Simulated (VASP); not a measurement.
Consider the following.

```
CELL_PARAMETERS angstrom
      4.60135     0.00000     0.00000
     -2.30068     3.98489     0.00000
      0.00000     0.00000     5.90006
ATOMIC_POSITIONS crystal
  Te 0.24712 0.99247 0.33181
  Te 0.00269 0.25353 0.66245
  Te 0.75019 0.75399 0.00573
```

Calculation: PBE GGA, VASP's PBE PAW potentials (set 64) (plane waves; VASP). Settings: 300 eV cut-off, 7×7×5 Γ-centred mesh, Gaussian smearing of 0.10 eV, potentials Te.

Task: Give the force on each atom (eV/Å).

Result: 
| atom | Fx | Fy | Fz |
|---|---|---|---|
| Te1 | 0.540 | 0.131 | 0.154 |
| Te2 | -0.237 | 0.290 | 0.193 |
| Te3 | -0.302 | -0.420 | -0.347 |

Task: Give the stress tensor in GPa (positive for a compressed cell).

Result: 
```
1.52  0.23  0.42
0.23  0.96  0.61
0.42  0.61  2.03
```
The pressure is its mean diagonal, 1.50 GPa.

The structure comes from a computed database's Te entry; how it stands against other phases isn't given here. The cell was not relaxed at this level, atoms are displaced from their ideal sites.
